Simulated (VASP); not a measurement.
# Ir3Pt5 (P1) in VASP: further runs

One crystal, Ir3Pt5, is run at these levels: PBE; tasks: single point.

Program: VASP 6.6.1. These are calculated values, not measurements. Logs are shortened: lines on timing, memory, paths and dates and some standing lists are left out, and cuts for length are marked.

**1. The crystal as given**

The typed cell holds 8 atoms: a = 5.116 Å, b = 5.477 Å, c = 3.988 Å, α = 88.46°, β = 90.73°, γ = 83.15°.

The cell was built by a generator and needn't be a form met in nature.

**2. Single point, PBE**

Input file INCAR:

```
SYSTEM = Ir3Pt5
PREC = Accurate ; ENCUT = 520
EDIFF = 1E-7 ; ISMEAR = 1
SIGMA = 0.15 ; LREAL = .False.
LASPH = .True. ; NELM = 100
ALGO = Normal ; ISIF = 2
LWAVE = .False. ; LCHARG = .False.
GGA = PE ; NBANDS = 48
```

Input file KPOINTS:

```
Automatic mesh
0
Gamma
  3 3 4
  0 0 0
```

Input file POSCAR:

```
Ir3Pt5
1.0
    3.8386770000      3.3818150000      0.0350080000
    4.0850240000     -3.6477310000     -0.0743910000
    0.0193610000     -0.0580520000     -3.9877460000
Ir Pt
3 5
Direct
    0.2538409326      0.2554736292      0.4914386535
    0.7515364270      0.7555940320      0.5018154094
    0.0088708697     -0.0001793527      0.9967592955
    0.5021197923      0.9994120665      1.0066124940
    0.0024605125      0.4966591557     -0.0016364717
    0.4943688038      0.5016105642      0.9844868634
    0.2241260983      0.7641962842      0.5126873378
    0.7690758201      0.2184756680      0.4933624616
```

Potentials or basis: VASP PAW PBE potentials, release 64 (Ir, Pt).

Launch:

```bash
$ cat potpaw_PBE.64/Ir/POTCAR potpaw_PBE.64/Pt/POTCAR > POTCAR
$ mpirun -np 1 vasp_std > vasp.out
```

OUTCAR:

```text
SYSTEM = Ir3Pt5
   PREC = Accurate
   ENCUT = 520
   EDIFF = 1E-7
   ISMEAR = 1
   LREAL = .False.
   LASPH = .True.
   NELM = 100
   ISIF = 2
   GGA = PE

 ion  position               nearest neighbor table
   1  0.254  0.255  0.491-   8 2.51   5 2.58   8 2.62   4 2.67   4 2.67   5 2.70   7 2.71   6 2.77
                             7 2.78   6 2.78   3 2.82   3 2.82
   2  0.752  0.756  0.502-   7 2.42   8 2.55   4 2.59   5 2.63   7 2.69   4 2.70   5 2.73   6 2.78
                             3 2.81   3 2.81   6 2.91   8 2.93
   3  0.009  1.000  0.997-   4 2.52   8 2.54   7 2.54   7 2.56   8 2.59   4 2.59   5 2.72   5 2.76
                             2 2.81   2 2.81   1 2.82   1 2.82
   4  0.502  0.999  0.007-   3 2.52   2 2.59   3 2.59   1 2.67   1 2.67   2 2.70   6 2.74   8 2.74
                             6 2.75   8 2.80   7 2.84   7 2.85
   5  0.002  0.497  0.998-   6 2.52   1 2.58   6 2.60   2 2.63   1 2.70   3 2.72   2 2.73   7 2.74
                             3 2.76   8 2.82   7 2.85   8 2.89
   6  0.494  0.502  0.984-   5 2.52   5 2.60   7 2.61   4 2.74   4 2.75   1 2.77   2 2.78   1 2.78
                             8 2.78   8 2.82   7 2.86   2 2.91
   7  0.224  0.764  0.513-   2 2.42   3 2.54   3 2.56   6 2.61   2 2.69   1 2.71   5 2.74   1 2.78
                             4 2.84   4 2.85   5 2.85   6 2.86   8 3.20
   8  0.769  0.218  0.493-   1 2.51   3 2.54   2 2.55   3 2.59   1 2.62   4 2.74   6 2.78   4 2.80
                             6 2.82   5 2.82   5 2.89   2 2.93   7 3.20

  LATTYP: Found a triclinic cell.
 ALAT       =     6.4463939832
 B/A-ratio  =     1.8875806697
 C/A-ratio  =     0.6186738713
 COS(alpha) =     0.0013248506
 COS(beta)  =     0.6084985506
 COS(gamma) =     0.7107763341

  Lattice vectors:

 A1 = (   3.8580380000,   3.3237630000,  -3.9527380000)
 A2 = (  11.7623780000,   3.1158990000,  -0.0043750000)
 A3 = (   0.0193610000,  -0.0580520000,  -3.9877460000)

Analysis of symmetry for initial positions (statically):
=====================================================================
 Subroutine PRICEL returns:
 Original cell was already a primitive cell.

 Routine SETGRP: Setting up the symmetry group for a
 triclinic supercell.

 Subroutine GETGRP returns: Found  1 space group operations
 (whereof  1 operations were pure point group operations)
 out of a pool of  2 trial point group operations.

The static configuration has the point symmetry C_1 .

Analysis of symmetry for dynamics (positions and initial velocities):
=====================================================================
 Subroutine PRICEL returns:
 Original cell was already a primitive cell.

 Routine SETGRP: Setting up the symmetry group for a
 triclinic supercell.

 Subroutine GETGRP returns: Found  1 space group operations
 (whereof  1 operations were pure point group operations)
 out of a pool of  2 trial point group operations.

The dynamic configuration has the point symmetry C_1 .

 Subroutine INISYM returns: Found  1 space group operations
 (whereof  1 operations are pure point group operations),
 and found     1 'primitive' translations

----------------------------------------------------------------------------------------

                                     Primitive cell

  volume of cell :     110.9009

  direct lattice vectors                    reciprocal lattice vectors
     3.838677000  3.381815000  0.035008000     0.131125260  0.146875286 -0.001501522
     4.085024000 -3.647731000 -0.074391000     0.121584134 -0.138036301  0.002599783
     0.019361000 -0.058052000 -3.987746000    -0.001117005  0.003864456 -0.250829909

  length of vectors
     5.115988601  5.477124843  3.988215521     0.196897024  0.183965978  0.250862163

  position of ions in fractional coordinates (direct lattice)
     0.253840933  0.255473629  0.491438653
     0.751536427  0.755594032  0.501815409
     0.008870870  0.999820647  0.996759295
     0.502119792  0.999412066  0.006612494
     0.002460513  0.496659156  0.998363528
     0.494368804  0.501610564  0.984486863
     0.224126098  0.764196284  0.512687338
     0.769075820  0.218475668  0.493362462

  ion indices of the primitive-cell ions
   primitive index   ion index
                 1           1
                 2           2
                 3           3
                 4           4
                 5           5
                 6           6
                 7           7
                 8           8

----------------------------------------------------------------------------------------

 KPOINTS: Automatic mesh

Automatic generation of k-mesh.
 Grid dimensions read from file:
 generate k-points for:    3    3    4

 Generating k-lattice:

  Cartesian coordinates                     Fractional coordinates (reciprocal lattice)
     0.043708420  0.048958429 -0.000500507     0.333333333 -0.000000000 -0.000000000
     0.040528045 -0.046012100  0.000866594     0.000000000  0.333333333  0.000000000
    -0.000279251  0.000966114 -0.062707477     0.000000000  0.000000000  0.250000000

  Length of vectors
     0.065632341  0.061321993  0.062715541

  Shift w.r.t. Gamma in fractional coordinates (k-lattice)
     0.000000000  0.000000000  0.000000000

 Subroutine IBZKPT returns following result:
 ===========================================

 Found     19 irreducible k-points:

 Following reciprocal coordinates:
            Coordinates               Weight
  0.000000  0.000000  0.000000      1.000000
  0.333333  0.000000 -0.000000      2.000000
  0.000000  0.333333 -0.000000      2.000000
  0.333333  0.333333 -0.000000      2.000000
 -0.333333  0.333333 -0.000000      2.000000
 -0.000000  0.000000  0.250000      2.000000
[... 11 lines left out ...]
  0.333333  0.333333  0.500000      2.000000
 -0.333333  0.333333  0.500000      2.000000
   k-points           NKPTS =     19   k-points in BZ     NKDIM =     19   number of bands    NBANDS=     48
   number of dos      NEDOS =    301   number of ions     NIONS =      8
   total plane-waves  NPLWV =  50400
   dimension x,y,z NGX =    40 NGY =   42 NGZ =   30
   dimension x,y,z NGXF=    80 NGYF=   84 NGZF=   60
   ions per type =               3   5
   NGX,Y,Z   is equivalent  to a cutoff of  13.00, 12.75, 12.51 a.u.
   NGXF,Y,Z  is equivalent  to a cutoff of  26.00, 25.50, 25.01 a.u.
 SYSTEM =  Ir3Pt5
   PREC   = accura    normal or accurate (medium, high low for compatibility)
   ISTART =      0    job   : 0-new  1-cont  2-samecut
   ICHARG =      2    charge: 1-file 2-atom 10-const
   ISPIN  =      1    spin polarized calculation?
   LNONCOLLINEAR =      F non collinear calculations
   LSORBIT =      F    spin-orbit coupling
   LASPH  =      T    aspherical Exc in radial PAW
   ENCUT  =  520.0 eV  38.22 Ry    6.18 a.u.   9.51 10.18  7.42*2*pi/ulx,y,z
   NELM   =    100;   NELMIN=  2; NELMDL= -5     # of ELM steps
   EDIFF  = 0.1E-06   stopping-criterion for ELM
   LREAL  =      F    real-space projection
   EDIFFG = 0.1E-05   stopping-criterion for IOM
   NSW    =      0    number of steps for IOM
   IBRION =     -1    ionic relax: 0-MD 1-quasi-New 2-CG
   NFREE  =      0    steps in history (QN), initial steepest desc. (CG)
   ISIF   =      2    stress and relaxation
   ISYM   =      2    0-nonsym 1-usesym 2-fastsym
   POTIM  = 0.5000    time-step for ionic-motion
   TEBEG  =    0.0;   TEEND  =   0.0 temperature during run
   PSTRESS=    0.0 pullay stress
   NELECT =      77.0000    total number of electrons
   NUPDOWN=      -1.0000    fix difference up-down
   EMIN   =  10.00;   EMAX   =-10.00  energy-range for DOS
   EFERMI =   0.00;   METHOD = LEGACY
   ISMEAR =     1;   SIGMA  =   0.15  broadening in eV -4-tet -1-fermi 0-gaus
   EFERMI_NEDOS =   21; number of points for ismear=-14 and -15
   IALGO  =     38    algorithm
   IMIX   =      4    mixing-type and parameters
     AMIX     =   0.40;   BMIX     =  1.00
     AMIX_MAG =   1.60;   BMIX_MAG =  1.00
  volume/ion in A,a.u.               =      13.86        93.55
  Fermi-wavevector in a.u.,A,eV,Ry     =   1.449640  2.739422 28.592036  2.101455
  Thomas-Fermi vector in A             =   2.567343
   LORBIT       =      0    0 simple, 1 ext, 2 COOP (PROOUT), +10 PAW based schemes
   GGA     = PE    functional components
   LHFCALC =     F    Hartree Fock is set to
   AEXX    =    0.0000 exact exchange contribution
   IVDW    =     0    specifies the selected vdW correction
   LEPSILON=     F    determine dielectric tensor
   LRPA    =     F    only Hartree local field effects (RPA)
 non-spin polarized calculation
 Methfessel and Paxton  Order N= 1 SIGMA  =   0.15
  energy-cutoff  :      520.00
  volume of cell :      110.90
 maximum number of plane-waves:      3002
 NGX is ok and might be reduce to    40
   NGX = 19   NGY = 21   NGZ = 15

 number of electron      77.0000001 magnetization

 Free energy of the ion-electron system (eV)
  ---------------------------------------------------
  ext. energy  EPLUGINS =         0.00000000
  ---------------------------------------------------
  free energy    TOTEN  =       -53.54741503 eV

  energy without entropy =      -53.54084976  energy(sigma->0) =      -53.54522661

 E-fermi :  12.0438     XC(G=0): -14.0263

 val. band max:       12.0347950960   @ k =  -0.3333   0.3333  -0.0000
 cond. band min:      12.0458718699   @ k =   0.3333   0.0000  -0.0000
 fundamental gap:      0.0110767739
 Fermi energy:        12.0438332458

 k-point     1 :       0.0000    0.0000    0.0000
  band No.  band energies     occupation
      1       0.8775      2.00000
      2       3.8948      2.00000
      3       3.9339      2.00000
      4       4.1055      2.00000
      5       4.3705      2.00000
      6       4.7239      2.00000
[... 40 lines left out ...]
     47      15.7042      0.00000
     48      16.2464      0.00000

 k-point     2 :       0.3333    0.0000   -0.0000
  band No.  band energies     occupation
      1       1.7776      2.00000
      2       3.9291      2.00000
      3       4.4518      2.00000
      4       4.5337      2.00000
      5       4.6732      2.00000
      6       4.8689      2.00000
[... 40 lines left out ...]
     47      17.0413      0.00000
     48      18.4365      0.00000

 k-point     3 :       0.0000    0.3333   -0.0000
  band No.  band energies     occupation
      1       1.6309      2.00000
      2       3.5295      2.00000
      3       4.3233      2.00000
      4       4.4364      2.00000
      5       4.5659      2.00000
      6       4.7495      2.00000
[... 40 lines left out ...]
     47      16.7152      0.00000
     48      16.8434      0.00000

 k-point     4 :       0.3333    0.3333   -0.0000
  band No.  band energies     occupation
      1       2.2983      2.00000
      2       4.1464      2.00000
      3       4.4149      2.00000
      4       4.6285      2.00000
      5       4.8905      2.00000
      6       5.0437      2.00000
[... 703 lines left out ...]
     47      18.0868      0.00000
     48      18.2701      0.00000

 k-point    18 :       0.3333    0.3333    0.5000
  band No.  band energies     occupation
      1       4.5563      2.00000
      2       4.6094      2.00000
      3       4.6776      2.00000
      4       4.7604      2.00000
      5       4.8647      2.00000
      6       4.9173      2.00000
[... 40 lines left out ...]
     47      14.9983     -0.00000
     48      15.2057      0.00000

 k-point    19 :      -0.3333    0.3333    0.5000
  band No.  band energies     occupation
      1       4.6279      2.00000
      2       4.7162      2.00000
      3       4.8041      2.00000
      4       4.8440      2.00000
      5       4.9091      2.00000
      6       5.0584      2.00000
[... 40 lines left out ...]
     47      16.2006      0.00000
     48      16.9699      0.00000

------------------------ aborting loop because EDIFF is reached ----------------------------------------

  FORCE on cell =-STRESS in cart. coord.  units (eV):
  Direction    XX          YY          ZZ          XY          YZ          ZX
  --------------------------------------------------------------------------------------
  -------------------------------------------------------------------------------------
  Total       26.0773028     39.5250380     19.6982358     14.5835772     -5.1212880      0.5152417
  in kB      376.7370011    571.0155086    284.5790588    210.6879378    -73.9868964      7.4436616
  external PRESSURE =     410.7771895 kB  Pullay stress =       0.0000000 kB

 VOLUME and BASIS-vectors are now :
 -----------------------------------------------------------------------------
  energy-cutoff  :      520.00
  volume of cell :      110.90
      direct lattice vectors                 reciprocal lattice vectors
     3.838677000  3.381815000  0.035008000     0.131125260  0.146875286 -0.001501522
     4.085024000 -3.647731000 -0.074391000     0.121584134 -0.138036301  0.002599783
     0.019361000 -0.058052000 -3.987746000    -0.001117005  0.003864456 -0.250829909

 POSITION                                       TOTAL-FORCE (eV/Angst)
 -----------------------------------------------------------------------------------
      2.02754     -0.10199     -1.96985         0.444570      0.597864     -0.472853
      5.98124     -0.24378     -2.03101        -2.835072     -0.217896      0.051894
      4.13764     -3.67494     -4.04889        -0.558956     -0.491644     -0.515761
      6.01023     -1.94789     -0.08314         0.196901      0.168063      0.470952
      2.05764     -1.86132     -4.01808        -0.754803     -0.930535     -0.013291
      3.96587     -0.21503     -3.94589         0.820032      1.090502     -0.758055
      3.99203     -2.05939     -2.09347         2.158973      3.197265      0.911138
      3.85426      1.77529     -1.95673         0.528356     -3.413620      0.325976
 -----------------------------------------------------------------------------------
    total drift:                               -0.000043     -0.000035     -0.000018

  FREE ENERGIE OF THE ION-ELECTRON SYSTEM (eV)
  ---------------------------------------------------
  free  energy   TOTEN  =       -53.5474150318 eV

  energy  without entropy=      -53.5408497628  energy(sigma->0) =      -53.54522661
```

Run time: 56 s. Hardware: 1 thread of Intel Xeon 6975P-C (Granite Rapids), shared host; peak memory 0.25 GiB.

What came out:

* Free energy: -53.5474 eV
* Pressure: 41.1 GPa
* Largest force: 3.964 eV/Å
* Band gap on the k mesh: none (metal or under the smearing width)

Forces on the atoms (eV/Å):
```
Ir   0.445  0.598 -0.473
Ir  -2.835 -0.218  0.052
Ir  -0.559 -0.492 -0.516
Pt   0.197  0.168  0.471
Pt  -0.755 -0.931 -0.013
Pt   0.820  1.091 -0.758
Pt   2.159  3.197  0.911
Pt   0.528 -3.414  0.326
```

Caveat: the k mesh is coarse (spacing up to 0.41 Å⁻¹), so the values aren't converged; the pressure on the cell as given is tens of GPa; forces of over 1 eV/Å show positions far from the minimum, so gaps and moduli don't describe the material at rest.

**3. Single point, PBE**

Input file INCAR:

```
SYSTEM = Ir3Pt5
PREC = Accurate
ENCUT = 520
EDIFF = 1E-7
ISMEAR = 1
SIGMA = 0.15
LREAL = .False.
LASPH = .True.
NELM = 100
ALGO = Fast
ISIF = 2
LWAVE = .False.
LCHARG = .False.
GGA = PE
NBANDS = 48
```

KPOINTS is that of step 2.

Input file POSCAR:

```
Ir3Pt5
1.0
    3.8386770000      3.3818150000      0.0350080000
    4.0850240000     -3.6477310000     -0.0743910000
    0.0193610000     -0.0580520000     -3.9877460000
Ir Pt
3 5
Direct
    0.2555816984      0.2564299348      0.4943946592
    0.7498165743      0.7523827047      0.5047237404
    0.0051805022     -0.0017930251      0.9953140807
    0.5027538329      1.0036621525      1.0137619033
   -0.0038109596      0.4982904038     -0.0107543799
    0.4988783295      0.4992366398      0.9830884464
    0.2369766968      0.7573105029      0.5136834178
    0.7609686509      0.2256653936      0.4913792193
```

Potentials or basis: VASP PAW PBE potentials, release 64 (Ir, Pt).

Launch:

```bash
$ cat potpaw_PBE.64/Ir/POTCAR potpaw_PBE.64/Pt/POTCAR > POTCAR
$ mpirun -np 1 vasp_std > vasp.out
```

Run time: 58 s. Hardware: 1 thread of Intel Xeon 6975P-C (Granite Rapids), shared host; peak memory 0.26 GiB.

It converged, with:

```yaml
Free_energy: -53.9103 eV
Pressure: 39.0 GPa
Largest_force: 2.118 eV/Å
Band_gap_on_the_k_mesh: none (metal or under the smearing width)
```

Forces on the atoms (eV/Å):
```
Ir  -0.545  0.043 -0.195
Ir  -1.197  0.045  0.338
Ir  -0.121 -0.039 -0.512
Pt  -0.440  0.150  0.754
Pt   0.027  0.318 -0.765
Pt   0.173  0.129 -1.057
Pt   1.275  1.192  1.199
Pt   0.829 -1.838  0.238
```

Stress tensor (GPa, compression positive):
```
35.14 20.41  0.69
20.41 55.09 -7.61
 0.69 -7.61 26.82
```

Levels at points of the mesh, in eV from the Fermi level:
```tsv
k point	band 36	band 37	band 38	band 39	band 40	band 41
(0.00, 0.00, 0.00)	0.48	0.79	0.90	0.97	1.13	1.23
(0.00, 0.00, 0.50)	-0.35	-0.29	-0.15	0.27	0.35	0.66
```

Caveat: the k mesh is coarse (spacing up to 0.41 Å⁻¹), so the values aren't converged; the pressure on the cell as given is tens of GPa; forces of over 1 eV/Å show positions far from the minimum, so gaps and moduli don't describe the material at rest.

**4. Single point, PBE**

Input file INCAR:

```
SYSTEM = Ir3Pt5
PREC = Accurate
ENCUT = 520
EDIFF = 1E-7
ISMEAR = 1
SIGMA = 0.15
LREAL = .FALSE.
LASPH = .TRUE.
NELM = 100
ALGO = Normal
ISIF = 2
LWAVE = .FALSE.
LCHARG = .FALSE.
GGA = PE
NBANDS = 48
```

Input file KPOINTS:

```
regular mesh
0
G
  3 3 4
  0 0 0
```

Input file POSCAR:

```
Ir3Pt5
1.0
    3.8386770000      3.3818150000      0.0350080000
    4.0850240000     -3.6477310000     -0.0743910000
    0.0193610000     -0.0580520000     -3.9877460000
Ir Pt
3 5
Direct
    0.2566585205      0.2566855968      0.4975991458
    0.7468877810      0.7480577512      0.5066983412
    0.0015144740     -0.0033722664      0.9950525648
    0.5030694604      1.0069962452      1.0188008459
   -0.0092447293      0.4994609948     -0.0175931572
    0.5034744457      0.4970128099      0.9840900984
    0.2518701867      0.7508879772      0.5120757852
    0.7520340262      0.2353728908      0.4889402641
```

Launch:

```bash
$ cat potpaw_PBE.64/Ir/POTCAR potpaw_PBE.64/Pt/POTCAR > POTCAR
$ mpirun -np 1 vasp_std > vasp.out
```

Wall time 56 s (1 thread of Intel Xeon 6975P-C (Granite Rapids), shared host); peak memory 0.25 GiB.

It converged, with:

- Free energy: -53.9222 eV
- Pressure: 38.7 GPa
- Largest force: 2.159 eV/Å
- Band gap on the k mesh: none (metal or under the smearing width)

Forces on the atoms (eV/Å):
```
Ir  -1.473 -0.503 -0.013
Ir   0.686  0.367  0.659
Ir   0.298  0.336 -0.331
Pt  -0.916  0.134  0.968
Pt   0.897  1.460 -1.313
Pt  -0.536 -0.871 -1.163
Pt   0.055 -0.908  1.193
Pt   0.990 -0.014  0.000
```

Stress tensor (GPa, compression positive):
```
34.94 20.64  0.57
20.64 54.54 -8.21
 0.57 -8.21 26.62
```

Levels at points of the mesh, in eV from the Fermi level:
```
           k point  band 35  band 36  band 37  band 38  band 39  band 40  band 41  band 42
(0.00, 0.00, 0.00)     0.25     0.52     0.79     0.87     0.96     1.10     1.22     1.61
(0.00, 0.00, 0.50)    -0.43    -0.37    -0.25    -0.12     0.27     0.35     0.64     0.87
```

Caveat: the k mesh is coarse (spacing up to 0.41 Å⁻¹), so the values aren't converged; the pressure on the cell as given is tens of GPa; forces of over 1 eV/Å show positions far from the minimum, so gaps and moduli don't describe the material at rest. Spin-orbit coupling is left out, which matters for the levels of Ir, Pt.
